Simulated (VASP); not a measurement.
# Si (a cell with a defect) in VASP: a series of runs

The runs below take Si (a cell with a defect) through single point, with PBE.

Program: VASP 6.6.1. These are calculated values, not measurements. Logs are shortened: lines on timing, memory, paths and dates and some standing lists are left out, and cuts for length are marked.

## (1) The cell of the first run

The cell holds a defect, 17 atoms: a = 7.679 Å, b = 7.679 Å, c = 7.679 Å, α = 60.00°, β = 60.00°, γ = 60.00°.

## (2) Single point, PBE

The input, INCAR:

```
PREC = Accurate
ENCUT = 520
EDIFF = 1E-6
ISMEAR = -1
SIGMA = 0.02
LREAL = Auto
LASPH = T
NELM = 100
ALGO = Normal
ISIF = 2
LWAVE = F
LCHARG = F
GGA = PE
NBANDS = 48
```

The input, KPOINTS:

```
regular mesh
0
Gamma
  2 2 2
```

The input, POSCAR:

```
Si
1.0
    0.0000000000      5.4300000000      5.4300000000
    5.4300000000      0.0000000000      5.4300000000
    5.4300000000      5.4300000000      0.0000000000
Si
17
Direct
    0.0131679558     -0.0387090239      0.0131791897
    0.1175318600      0.1201729282      0.1175537753
   -0.0117876611      0.0055891344      0.5034808471
    0.1174221915      0.1202325046      0.6455584715
   -0.0041092081      0.4989686924     -0.0040915285
    0.1368156538      0.5903025783      0.1368298343
   -0.0041661142      0.4990344383      0.5099974217
    0.1192024862      0.6337098527      0.6239310313
    0.5034635359      0.0055915285     -0.0117723757
    0.6455465930      0.1202333333      0.1174386740
    0.5034232965      0.0056238490      0.5034404236
    0.6174415285      0.1483698895      0.6174566298
    0.5099829650      0.4990361878     -0.0041507366
    0.6239145488      0.6337136280      0.1192162063
    0.4928916206      0.5220267956      0.4929046961
    0.6238706262      0.6337536832      0.6238860958
    0.2670683241      0.1996414365      0.2670729282
```

Potentials or basis: VASP PAW PBE potentials, release 64 (Si).

Started as:

```console
> cat potpaw_PBE.64/Si/POTCAR > POTCAR
> mpirun -np 1 vasp_std > vasp.out
```

OUTCAR:

```text
PREC = Accurate
   ENCUT = 520
   EDIFF = 1E-6
   ISMEAR = -1
   LREAL = Auto
   LASPH = T
   NELM = 100
   ISIF = 2
   GGA = PE

 ion  position               nearest neighbor table
   1  0.013  0.961  0.013-   2 2.32   4 2.32  10 2.32   6 2.33
   2  0.118  0.120  0.118-   1 2.32   5 2.38  17 2.39   3 2.42   9 2.42
   3  0.988  0.006  0.503-  12 2.33   8 2.33   2 2.42   4 2.42  17 2.59
   4  0.117  0.120  0.646-   1 2.32   7 2.38  17 2.39   3 2.42  11 2.42
   5  0.996  0.499  0.996-  14 2.33   8 2.33   6 2.35   2 2.38  17 2.95
   6  0.137  0.590  0.137-   1 2.33  13 2.35   7 2.35   5 2.35  17 2.45
   7  0.996  0.499  0.510-  16 2.33   8 2.33   6 2.35   4 2.38  17 2.95
   8  0.119  0.634  0.624-   3 2.33   7 2.33   5 2.33  15 2.34
   9  0.503  0.006  0.988-  12 2.33  14 2.33   2 2.42  10 2.42  17 2.59
  10  0.646  0.120  0.117-   1 2.32  13 2.38  17 2.39   9 2.42  11 2.42
  11  0.503  0.006  0.503-  12 2.33  16 2.33   4 2.42  10 2.42  17 2.59
  12  0.617  0.148  0.617-   3 2.33   9 2.33  11 2.33  15 2.34
  13  0.510  0.499  0.996-  16 2.33  14 2.33   6 2.35  10 2.38  17 2.95
  14  0.624  0.634  0.119-   9 2.33  13 2.33   5 2.33  15 2.34
  15  0.493  0.522  0.493-  12 2.34  16 2.34  14 2.34   8 2.34
  16  0.624  0.634  0.624-  11 2.33  13 2.33   7 2.33  15 2.34
  17  0.267  0.200  0.267-  10 2.39   4 2.39   2 2.39   6 2.45  11 2.59   9 2.59   3 2.59  13 2.95
                             7 2.95   5 2.95

  LATTYP: Found a face centered cubic cell.
 ALAT       =    10.8600000000

  Lattice vectors:

 A1 = (   0.0000000000,   5.4300000000,   5.4300000000)
 A2 = (   5.4300000000,   0.0000000000,   5.4300000000)
 A3 = (   5.4300000000,   5.4300000000,   0.0000000000)

Analysis of symmetry for initial positions (statically):
=====================================================================
 Subroutine PRICEL returns:
 Original cell was already a primitive cell.

 Routine SETGRP: Setting up the symmetry group for a
 face centered cubic supercell.

 Subroutine GETGRP returns: Found  1 space group operations
 (whereof  1 operations were pure point group operations)
 out of a pool of 48 trial point group operations.

The static configuration has the point symmetry C_1 .

Analysis of symmetry for dynamics (positions and initial velocities):
=====================================================================
 Subroutine PRICEL returns:
 Original cell was already a primitive cell.

 Routine SETGRP: Setting up the symmetry group for a
 face centered cubic supercell.

 Subroutine GETGRP returns: Found  1 space group operations
 (whereof  1 operations were pure point group operations)
 out of a pool of 48 trial point group operations.

The dynamic configuration has the point symmetry C_1 .

 Subroutine INISYM returns: Found  1 space group operations
 (whereof  1 operations are pure point group operations),
 and found     1 'primitive' translations

----------------------------------------------------------------------------------------

                                     Primitive cell

  volume of cell :     320.2060

  direct lattice vectors                    reciprocal lattice vectors
     0.000000000  5.430000000  5.430000000    -0.092081031  0.092081031  0.092081031
     5.430000000  0.000000000  5.430000000     0.092081031 -0.092081031  0.092081031
     5.430000000  5.430000000  0.000000000     0.092081031  0.092081031 -0.092081031

  length of vectors
     7.679179644  7.679179644  7.679179644     0.159489025  0.159489025  0.159489025

  position of ions in fractional coordinates (direct lattice)
     0.013167956  0.961290976  0.013179190
     0.117531860  0.120172928  0.117553775
     0.988212339  0.005589134  0.503480847
     0.117422191  0.120232505  0.645558472
     0.995890792  0.498968692  0.995908472
     0.136815654  0.590302578  0.136829834
[... 9 lines left out ...]
     0.623870626  0.633753683  0.623886096
     0.267068324  0.199641437  0.267072928

  ion indices of the primitive-cell ions
   primitive index   ion index
                 1           1
                 2           2
                 3           3
                 4           4
                 5           5
                 6           6
[... 9 lines left out ...]
                16          16
                17          17

----------------------------------------------------------------------------------------

 KPOINTS: regular mesh

Automatic generation of k-mesh.
 Grid dimensions read from file:
 generate k-points for:    2    2    2

 Generating k-lattice:

  Cartesian coordinates                     Fractional coordinates (reciprocal lattice)
    -0.046040516  0.046040516  0.046040516     0.500000000  0.000000000  0.000000000
     0.046040516 -0.046040516  0.046040516     0.000000000  0.500000000  0.000000000
     0.046040516  0.046040516 -0.046040516     0.000000000  0.000000000  0.500000000

  Length of vectors
     0.079744512  0.079744512  0.079744512

  Shift w.r.t. Gamma in fractional coordinates (k-lattice)
     0.000000000  0.000000000  0.000000000

 Subroutine IBZKPT returns following result:
 ===========================================

 Found      8 irreducible k-points:

 Following reciprocal coordinates:
            Coordinates               Weight
  0.000000  0.000000  0.000000      1.000000
  0.500000  0.000000  0.000000      1.000000
  0.000000  0.500000  0.000000      1.000000
  0.000000  0.000000  0.500000      1.000000
  0.500000  0.500000  0.500000      1.000000
  0.500000  0.500000  0.000000      1.000000
  0.000000  0.500000  0.500000      1.000000
  0.500000  0.000000  0.500000      1.000000
   k-points           NKPTS =      8   k-points in BZ     NKDIM =      8   number of bands    NBANDS=     48
   number of dos      NEDOS =    301   number of ions     NIONS =     17
   total plane-waves  NPLWV = 216000
   dimension x,y,z NGX =    60 NGY =   60 NGZ =   60
   dimension x,y,z NGXF=   120 NGYF=  120 NGZF=  120
   ions per type =              17
   NGX,Y,Z   is equivalent  to a cutoff of  12.99, 12.99, 12.99 a.u.
   NGXF,Y,Z  is equivalent  to a cutoff of  25.98, 25.98, 25.98 a.u.
 SYSTEM =  unknown system
   PREC   = accura    normal or accurate (medium, high low for compatibility)
   ISTART =      0    job   : 0-new  1-cont  2-samecut
   ICHARG =      2    charge: 1-file 2-atom 10-const
   ISPIN  =      1    spin polarized calculation?
   LNONCOLLINEAR =      F non collinear calculations
   LSORBIT =      F    spin-orbit coupling
   LASPH  =      T    aspherical Exc in radial PAW
   ENCUT  =  520.0 eV  38.22 Ry    6.18 a.u.  14.28 14.28 14.28*2*pi/ulx,y,z
   NELM   =    100;   NELMIN=  2; NELMDL= -5     # of ELM steps
   EDIFF  = 0.1E-05   stopping-criterion for ELM
   LREAL  =      T    real-space projection
   EDIFFG = 0.1E-04   stopping-criterion for IOM
   NSW    =      0    number of steps for IOM
   IBRION =     -1    ionic relax: 0-MD 1-quasi-New 2-CG
   NFREE  =      0    steps in history (QN), initial steepest desc. (CG)
   ISIF   =      2    stress and relaxation
   ISYM   =      2    0-nonsym 1-usesym 2-fastsym
   POTIM  = 0.5000    time-step for ionic-motion
   TEBEG  =    0.0;   TEEND  =   0.0 temperature during run
   PSTRESS=    0.0 pullay stress
   NELECT =      68.0000    total number of electrons
   NUPDOWN=      -1.0000    fix difference up-down
   EMIN   =  10.00;   EMAX   =-10.00  energy-range for DOS
   EFERMI =   0.00;   METHOD = LEGACY
   ISMEAR =    -1;   SIGMA  =   0.02  broadening in eV -4-tet -1-fermi 0-gaus
   EFERMI_NEDOS =   21; number of points for ismear=-14 and -15
   IALGO  =     38    algorithm
   IMIX   =      4    mixing-type and parameters
     AMIX     =   0.40;   BMIX     =  1.00
     AMIX_MAG =   1.60;   BMIX_MAG =  1.00
  volume/ion in A,a.u.               =      18.84       127.11
  Fermi-wavevector in a.u.,A,eV,Ry     =   0.976715  1.845724 12.979587  0.953973
  Thomas-Fermi vector in A             =   2.107356
   LORBIT       =      0    0 simple, 1 ext, 2 COOP (PROOUT), +10 PAW based schemes
   GGA     = PE    functional components
   LHFCALC =     F    Hartree Fock is set to
   AEXX    =    0.0000 exact exchange contribution
   IVDW    =     0    specifies the selected vdW correction
   LEPSILON=     F    determine dielectric tensor
   LRPA    =     F    only Hartree local field effects (RPA)
 non-spin polarized calculation
  energy-cutoff  :      520.00
  volume of cell :      320.21
 maximum number of plane-waves:      8646
 NGX is ok and might be reduce to    60
   NGX = 29   NGY = 29   NGZ = 29

 number of electron      68.0000000 magnetization

 Free energy of the ion-electron system (eV)
  ---------------------------------------------------
  ext. energy  EPLUGINS =         0.00000000
  ---------------------------------------------------
  free energy    TOTEN  =       -87.88304685 eV

  energy without entropy =      -87.87295488  energy(sigma->0) =      -87.87800086

 E-fermi :   6.8851     XC(G=0):  -9.6819

 val. band max:        6.7609882407   @ k =   0.0000   0.0000   0.0000
 cond. band min:       6.8991694752   @ k =   0.5000   0.5000   0.0000
 fundamental gap:      0.1381812345
 Fermi energy:         6.8851095850

 k-point     1 :       0.0000    0.0000    0.0000
  band No.  band energies     occupation
      1      -6.2981      2.00000
      2      -3.8192      2.00000
      3      -3.6300      2.00000
      4      -3.6299      2.00000
      5      -3.5275      2.00000
      6      -2.7573      2.00000
[... 38 lines left out ...]
     45       8.2218      0.00000
     46       8.9299      0.00000

 k-point     2 :       0.5000    0.0000    0.0000
  band No.  band energies     occupation
      1      -5.8800      2.00000
      2      -4.9689      2.00000
      3      -3.5935      2.00000
      4      -3.4428      2.00000
      5      -3.3153      2.00000
      6      -2.9674      2.00000
[... 286 lines left out ...]
 k-point     8 :       0.5000    0.0000    0.5000
  band No.  band energies     occupation
      1      -5.7521      2.00000
      2      -4.7136      2.00000
      3      -4.0058      2.00000
      4      -3.8775      2.00000
      5      -3.8402      2.00000
      6      -3.6314      2.00000
[... 38 lines left out ...]
     45      10.1456      0.00000
     46      10.3184      0.00000
 [bands above 46 left out]

------------------------ aborting loop because EDIFF is reached ----------------------------------------

  FORCE on cell =-STRESS in cart. coord.  units (eV):
  Direction    XX          YY          ZZ          XY          YZ          ZX
  --------------------------------------------------------------------------------------
  -------------------------------------------------------------------------------------
  Total       10.0446725     10.0510666     10.0444744      0.4696915      0.4701280     -0.4701263
  in kB       50.2593512     50.2913446     50.2583602      2.3501403      2.3523246     -2.3523160
  external PRESSURE =      50.2696853 kB  Pullay stress =       0.0000000 kB

 VOLUME and BASIS-vectors are now :
 -----------------------------------------------------------------------------
  energy-cutoff  :      520.00
  volume of cell :      320.21
      direct lattice vectors                 reciprocal lattice vectors
     0.000000000  5.430000000  5.430000000    -0.092081031  0.092081031  0.092081031
     5.430000000  0.000000000  5.430000000     0.092081031 -0.092081031  0.092081031
     5.430000000  5.430000000  0.000000000     0.092081031  0.092081031 -0.092081031

 POSITION                                       TOTAL-FORCE (eV/Angst)
 -----------------------------------------------------------------------------------
      5.29137      0.14307      5.29131         0.063693     -0.062988      0.063737
      1.29086      1.27651      1.29074         0.020610      0.099489      0.020781
      2.76425      8.09989      5.39634        -0.024172      0.023952     -0.027800
      4.15825      4.14299      1.29046        -0.099196     -0.019037      0.019694
      8.11718     10.81547      8.11709         0.001961      0.033990      0.001887
      3.94833      1.48590      3.94825         0.091122     -0.089832      0.091162
[... 9 lines left out ...]
      6.82898      6.77532      6.82890        -0.023614      0.024788     -0.023505
      2.53426      2.90039      2.53423         0.163779     -0.168134      0.163546
 -----------------------------------------------------------------------------------
    total drift:                                0.002771      0.001083      0.002720

  FREE ENERGIE OF THE ION-ELECTRON SYSTEM (eV)
  ---------------------------------------------------
  free  energy   TOTEN  =       -87.8830468453 eV

  energy  without entropy=      -87.8729548766  energy(sigma->0) =      -87.87800086
```

It took 3.8 min on 1 thread of Intel Xeon Platinum 8175M at 2.50GHz (Skylake/Cascade Lake), shared host; peak memory 0.47 GiB.

Results:

* Free energy: -87.8830 eV
* Pressure: 5.0 GPa
* Largest force: 0.286 eV/Å
* Band gap on the k mesh: zero (band 34 reaches 6.90 eV, above the bottom of band 35 at 6.76 eV)

Forces in eV/Å, atoms in the order of the input:
```
Si   0.064 -0.063  0.064
Si   0.021  0.099  0.021
Si  -0.024  0.024 -0.028
Si  -0.099 -0.019  0.020
Si   0.002  0.034  0.002
Si   0.091 -0.090  0.091
Si  -0.034 -0.002  0.002
Si  -0.023  0.024 -0.025
Si  -0.028  0.024 -0.024
Si   0.020 -0.019 -0.099
Si  -0.024  0.027 -0.024
Si  -0.042  0.041 -0.042
Si   0.002 -0.002 -0.034
Si  -0.025  0.025 -0.023
Si  -0.040  0.040 -0.040
Si  -0.024  0.025 -0.024
Si   0.164 -0.168  0.164
```

Stress tensor (GPa, compression positive):
```
 5.03  0.24 -0.24
 0.24  5.03  0.24
-0.24  0.24  5.03
```

Caveat: the k points lie up to 0.50 Å⁻¹ apart.

(Part 1 of 2 ends here.)
